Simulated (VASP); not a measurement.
All values below come from PBE GGA, VASP's PBE PAW potentials (set 64) (plane waves; VASP).

VASP ran on this input.

**POSCAR**
```
KI(110) slab
1
    5.0828107003     0.0000000000     0.0000000000
    0.0000000000     7.1881797454     0.0000000000
    0.0000000000     0.0000000000    25.4163563626
K I
4 4
Direct
  0.0000000000   0.0000000000   0.3589339979
  0.5000000000   0.5000000000   0.4440266429
  0.0000000000   0.0000000000   0.5559733571
  0.5000000000   0.5000000000   0.6410660021
  0.5000000000   0.0000000000   0.4514149738
  0.0000000000   0.5000000000   0.3490233290
  0.5000000000   0.0000000000   0.6509766710
  0.0000000000   0.5000000000   0.5485850262
```

**KPOINTS**
```
Regular mesh
0
G
 4 3 1
```

**INCAR**
```
GGA=PE   ! PBE
ENCUT=400   ! plane-wave cut-off (eV)
LDIPOL=.TRUE.
LREAL=.FALSE.   ! projection in real space or not
LWAVE=.FALSE.
LORBIT=11
LASPH=.TRUE.
SYSTEM=KI(110) slab
EDIFF=1E-6   ! SCF stop (eV)
NELMIN=4
ISMEAR=0
SIGMA=0.05
LCHARG=.FALSE.
DIPOL=0.5 0.5 0.5
NELM=100
PREC=Normal
LVHAR=.TRUE.
IDIPOL=3
LMAXMIX=4   ! l cut-off of mixed one-centre charges
ALGO=Normal   ! blocked Davidson
```

POTCAR, in this order: K_sv I (PBE.64 set). Program: vasp_std. Read from the step before: WAVECAR.

The resulting files:

File OUTCAR:
```
 ion  position               nearest neighbor table
   1  0.000  0.000  0.359-   5 3.46   5 3.46   6 3.60   6 3.60
   2  0.500  0.500  0.444-   6 3.51   6 3.51   5 3.60   5 3.60   8 3.68   8 3.68
   3  0.000  0.000  0.556-   7 3.51   7 3.51   8 3.60   8 3.60   5 3.68   5 3.68
   4  0.500  0.500  0.641-   8 3.46   8 3.46   7 3.60   7 3.60
   5  0.500  0.000  0.451-   1 3.46   1 3.46   2 3.60   2 3.60   3 3.68   3 3.68
   6  0.000  0.500  0.349-   2 3.51   2 3.51   1 3.60   1 3.60
   7  0.500  0.000  0.651-   3 3.51   3 3.51   4 3.60   4 3.60
   8  0.000  0.500  0.549-   4 3.46   4 3.46   3 3.60   3 3.60   2 3.68   2 3.68
  LATTYP: Found a simple orthorhombic cell.
 ALAT       =     5.0828107003
 B/A-ratio  =     1.4142135463
 C/A-ratio  =     5.0004530684
 Subroutine PRICEL returns:
 Original cell was already a primitive cell.
 Subroutine GETGRP returns: Found  8 space group operations
The static configuration has the point symmetry C_2v.
 The point group associated with its full space group is D_2h.
The dynamic configuration has the point symmetry C_2v.
 Subroutine INISYM returns: Found  8 space group operations
 Subroutine IBZKPT returns following result:
 Found      6 irreducible k-points:

 Following reciprocal coordinates:
            Coordinates               Weight
  0.000000  0.000000  0.000000      1.000000
  0.250000  0.000000  0.000000      2.000000
  0.500000  0.000000  0.000000      1.000000
  0.000000  0.333333  0.000000      2.000000
  0.250000  0.333333  0.000000      4.000000
  0.500000  0.333333  0.000000      2.000000
   k-points           NKPTS =      6   k-points in BZ     NKDIM =      6   number of bands    NBANDS=     38
   number of dos      NEDOS =    301   number of ions     NIONS =      8
   total plane-waves  NPLWV = 127008
   dimension x,y,z NGX =    28 NGY =   36 NGZ =  126
   dimension x,y,z NGXF=    56 NGYF=   72 NGZF=  252
   ions per type =               4   4
   PREC   = normal    normal or accurate (medium, high low for compatibility)
   ISTART =      1    job   : 0-new  1-cont  2-samecut
   ICHARG =      0    charge: 1-file 2-atom 10-const
...
```

### OSZICAR
```
       N       E                     dE             d eps       ncg     rms          rms(c)
DAV:   1    -0.214969732865E+02   -0.21497E+02   -0.56344E-07   348   0.209E-03    0.312E-04
DAV:   2    -0.214969732903E+02   -0.38117E-08   -0.53347E-08   336   0.789E-04    0.118E-04
DAV:   3    -0.214969732910E+02   -0.71395E-09   -0.18874E-08   336   0.492E-04    0.115E-04
DAV:   4    -0.214969732919E+02   -0.93496E-09   -0.99683E-09   318   0.378E-04
   1 F= -.21496973E+02 E0= -.21496973E+02  d E =-.435717E-17
```

### OUTCAR
```
------------------------ aborting loop because EDIFF is reached ----------------------------------------
  FORCE on cell =-STRESS in cart. coord.  units (eV):
  Direction    XX          YY          ZZ          XY          YZ          ZX
  --------------------------------------------------------------------------------------
  Total        0.9561035     -2.1091310     -0.0461545      0.0000000      0.0000000      0.0000000
  in kB        1.6496025     -3.6389659     -0.0796322      0.0000000      0.0000000      0.0000000
  external PRESSURE =      -0.6896652 kB  Pullay stress =       0.0000000 kB
  volume of cell :      928.62
      direct lattice vectors                 reciprocal lattice vectors
     5.082810700  0.000000000  0.000000000     0.196741539  0.000000000  0.000000000
     0.000000000  7.188179745  0.000000000     0.000000000  0.139117278  0.000000000
     0.000000000  0.000000000 25.416356363     0.000000000  0.000000000  0.039344743
 POSITION                                       TOTAL-FORCE (eV/Angst)
 -----------------------------------------------------------------------------------
      0.00000      0.00000      9.12279         0.000000      0.000000      0.001707
      2.54141      3.59409     11.28554         0.000000      0.000000     -0.005288
      0.00000      0.00000     14.13082         0.000000      0.000000      0.005288
      2.54141      3.59409     16.29356         0.000000      0.000000     -0.001707
      2.54141      0.00000     11.47332         0.000000      0.000000      0.002810
      0.00000      3.59409      8.87090         0.000000      0.000000      0.002496
      2.54141      0.00000     16.54546         0.000000      0.000000     -0.002496
      0.00000      3.59409     13.94303         0.000000      0.000000     -0.002810
 -----------------------------------------------------------------------------------
    total drift:                                0.000000      0.000000     -0.000000
  FREE ENERGIE OF THE ION-ELECTRON SYSTEM (eV)
  ---------------------------------------------------
  free  energy   TOTEN  =       -21.4969732919 eV

  energy  without entropy=      -21.4969732919  energy(sigma->0) =      -21.49697329

 total charge

# of ion       s       p       d       tot
------------------------------------------
    1        1.956   5.570   0.019   7.545
    2        1.956   5.574   0.021   7.551
    3        1.956   5.574   0.021   7.551
    4        1.956   5.570   0.019   7.545
    5        1.492   2.851   0.001   4.344
    6        1.493   2.834   0.001   4.327
    7        1.493   2.834   0.001   4.327
    8        1.492   2.851   0.001   4.344
--------------------------------------------------
tot         13.794  33.658   0.083  47.534
```
(Selected blocks of OUTCAR.)

### OUTCAR
```
 val. band max:       -3.3552487209   @ k =   0.0000   0.0000   0.0000

 cond. band min:       0.0951490555   @ k =   0.0000   0.0000   0.0000


 Fermi energy:        -3.0639451945

 k-point     1 :       0.0000    0.0000    0.0000
  band No.  band energies     occupation
      1     -32.8314      2.00000
      2     -32.8314      2.00000
      3     -32.1838      2.00000
      4     -32.1831      2.00000
      5     -16.3617      2.00000
      6     -16.3613      2.00000
      7     -16.3339      2.00000
      8     -16.3339      2.00000
      9     -16.2703      2.00000
     10     -16.2702      2.00000
     11     -15.7066      2.00000
     12     -15.7048      2.00000
     13     -15.6965      2.00000
     14     -15.6922      2.00000
     15     -15.6679      2.00000
     16     -15.6629      2.00000
     17     -14.1839      2.00000
     18     -14.1185      2.00000
     19     -13.5642      2.00000
     20     -13.5582      2.00000
     21      -4.5792      2.00000
     22      -4.5398      2.00000
     23      -4.4699      2.00000
     24      -4.1795      2.00000
     25      -4.1688      2.00000
     26      -4.0181      2.00000
     27      -3.7855      2.00000
     28      -3.7199      2.00000
     29      -3.7051      2.00000
     30      -3.6291      2.00000
     31      -3.3738      2.00000
     32      -3.3552      2.00000
     33       0.0951      0.00000
     34       0.5352      0.00000
     35       1.5058      0.00000
     36       1.6059      0.00000
     37       2.0756      0.00000
     38       2.0907      0.00000

 k-point     2 :       0.2500    0.0000    0.0000
  band No.  band energies     occupation
      1     -32.8311      2.00000
      2     -32.8311      2.00000
      3     -32.1834      2.00000
      4     -32.1829      2.00000
      5     -16.3622      2.00000
      6     -16.3620      2.00000
      7     -16.3429      2.00000
      8     -16.3429      2.00000
      9     -16.2693      2.00000
     10     -16.2693      2.00000
...
```

Unless said otherwise, spin-orbit coupling is left out, though it shifts the bands of the heavy elements here.

The cell is a thin slab with vacuum, built from KI (rock salt): (110) face.
